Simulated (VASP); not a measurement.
Computed with PBE GGA, VASP's PBE PAW potentials (set 64) (plane waves; VASP).

VASP input:

INCAR:
```
SYSTEM = PbF2
PREC = Accurate; ENCUT = 520; LREAL = .FALSE.
LASPH = .TRUE.
EDIFF = 1E-6; NELM = 100; ALGO = Normal
LMAXMIX = 4
ISMEAR = 0; SIGMA = 0.05
GGA = PE
ISIF = 2
LWAVE = .FALSE.; LCHARG = .FALSE.
```

### POSCAR
```
PbF2
1
    0.0000000000     3.0431130000     2.9508720000
    3.0474610000     0.0000000000     2.9508720000
    3.0474610000     3.0431130000     0.0000000000
Pb F
1 2
Direct
  0.0000000000   0.0000000000   0.0000000000
  0.2500000000   0.2500000000   0.2500000000
  0.7370490000   0.7629510000   0.7629510000
```

### KPOINTS
```
Automatic mesh
0
Gamma
6 6 6
0 0 0
```

POTCAR, in this order: Pb_d F (PBE.64 set). Program: vasp_std.

Output

File OSZICAR:
```
       N       E                     dE             d eps       ncg     rms          rms(c)
DAV:   1     0.300408856088E+03    0.30041E+03   -0.14986E+04  2464   0.175E+03
DAV:   2     0.102240078090E+02   -0.29018E+03   -0.27919E+03  2832   0.447E+02
DAV:   3    -0.155706221357E+02   -0.25795E+02   -0.25536E+02  2862   0.150E+02
DAV:   4    -0.163584081848E+02   -0.78779E+00   -0.78689E+00  2654   0.272E+01
DAV:   5    -0.163844217394E+02   -0.26014E-01   -0.26013E-01  2792   0.493E+00    0.810E+00
DAV:   6    -0.143569173608E+02    0.20275E+01   -0.10862E+01  3120   0.271E+01    0.282E+00
DAV:   7    -0.143454036154E+02    0.11514E-01   -0.48931E-01  2470   0.473E+00    0.159E+00
DAV:   8    -0.143381936936E+02    0.72099E-02   -0.10893E-01  2456   0.395E+00    0.486E-01
DAV:   9    -0.143360119223E+02    0.21818E-02   -0.21019E-02  2694   0.108E+00    0.105E-01
DAV:  10    -0.143372057595E+02   -0.11938E-02   -0.19388E-03  2454   0.523E-01    0.336E-02
DAV:  11    -0.143371763155E+02    0.29444E-04   -0.15287E-04  2604   0.142E-01    0.163E-02
DAV:  12    -0.143371860538E+02   -0.97383E-05   -0.78751E-05  2832   0.962E-02    0.117E-02
DAV:  13    -0.143371844698E+02    0.15840E-05   -0.24857E-05  2582   0.535E-02    0.329E-03
DAV:  14    -0.143371844254E+02    0.44449E-07   -0.14104E-06  1980   0.896E-03
   1 F= -.14337184E+02 E0= -.14337184E+02  d E =-.332199E-16
```

File OUTCAR:
```
------------------------ aborting loop because EDIFF is reached ----------------------------------------
  FORCE on cell =-STRESS in cart. coord.  units (eV):
  Direction    XX          YY          ZZ          XY          YZ          ZX
  --------------------------------------------------------------------------------------
  Total       -0.5295421     -0.5241483      0.0394217      0.0000000      0.1446529      0.0000000
  in kB      -15.5015253    -15.3436330      1.1540092      0.0000000      4.2344911      0.0000000
  external PRESSURE =      -9.8970497 kB  Pullay stress =       0.0000000 kB
  volume of cell :       54.73
      direct lattice vectors                 reciprocal lattice vectors
     0.000000000  3.043113000  2.950872000    -0.164071009  0.164305433  0.169441440
     3.047461000  0.000000000  2.950872000     0.164071009 -0.164305433  0.169441440
     3.047461000  3.043113000  0.000000000     0.164071009  0.164305433 -0.169441440
 POSITION                                       TOTAL-FORCE (eV/Angst)
 -----------------------------------------------------------------------------------
      0.00000      0.00000      0.00000         0.031768     -0.000000     -0.000000
      1.52373      1.52156      1.47544         0.124788      0.000000     -0.000000
      4.65013      4.56467      4.42631        -0.156556     -0.000000      0.000000
 -----------------------------------------------------------------------------------
    total drift:                                0.000574     -0.000000     -0.000001
  FREE ENERGIE OF THE ION-ELECTRON SYSTEM (eV)
  ---------------------------------------------------
  free  energy   TOTEN  =       -14.3371844254 eV

  energy  without entropy=      -14.3371844254  energy(sigma->0) =      -14.33718443
```
(Selected blocks of OUTCAR.)

**OUTCAR**
```
 val. band max:        1.3522117840   @ k =   0.5000  -0.0000   0.0000

 cond. band min:       5.6510160176   @ k =   0.5000   0.5000   0.0000


 Fermi energy:         1.6288126051

 k-point     1 :       0.0000    0.0000    0.0000
  band No.  band energies     occupation
      1     -19.4109      2.00000
      2     -18.8691      2.00000
      3     -13.1086      2.00000
      4     -13.1077      2.00000
      5     -13.0863      2.00000
      6     -13.0674      2.00000
      7     -13.0569      2.00000
      8      -3.3476      2.00000
      9      -0.9055      2.00000
     10      -0.8436      2.00000
     11      -0.8436      2.00000
     12      -0.4584      2.00000
     13      -0.4398      2.00000
     14      -0.2304      2.00000
     15       7.8667      0.00000
     16       8.0580      0.00000
     17       8.1302      0.00000
     18      11.7937      0.00000

 k-point     2 :       0.1667   -0.0000    0.0000
  band No.  band energies     occupation
      1     -19.3649      2.00000
      2     -18.9108      2.00000
      3     -13.1026      2.00000
      4     -13.0952      2.00000
      5     -13.0662      2.00000
      6     -13.0547      2.00000
      7     -13.0458      2.00000
      8      -3.7055      2.00000
      9      -1.0520      2.00000
     10      -0.9315      2.00000
     11      -0.8895      2.00000
     12      -0.4606      2.00000
     13      -0.3344      2.00000
     14       0.1771      2.00000
     15       7.3040      0.00000
     16       8.0803      0.00000
     17       8.2869      0.00000
     18      13.1192      0.00000

 k-point     3 :      -0.0000    0.1667    0.0000
  band No.  band energies     occupation
      1     -19.3669      2.00000
      2     -18.9089      2.00000
      3     -13.0990      2.00000
      4     -13.0849      2.00000
      5     -13.0702      2.00000
      6     -13.0605      2.00000
      7     -13.0533      2.00000
      8      -3.6575      2.00000
      9      -1.0256      2.00000
...
```

Unless said otherwise, spin-orbit coupling is left out, though it shifts the bands of the heavy elements here.

The compound is PbF2 in the fluorite structure, the β form. The cell was not relaxed at this level, atoms are displaced from their ideal sites.
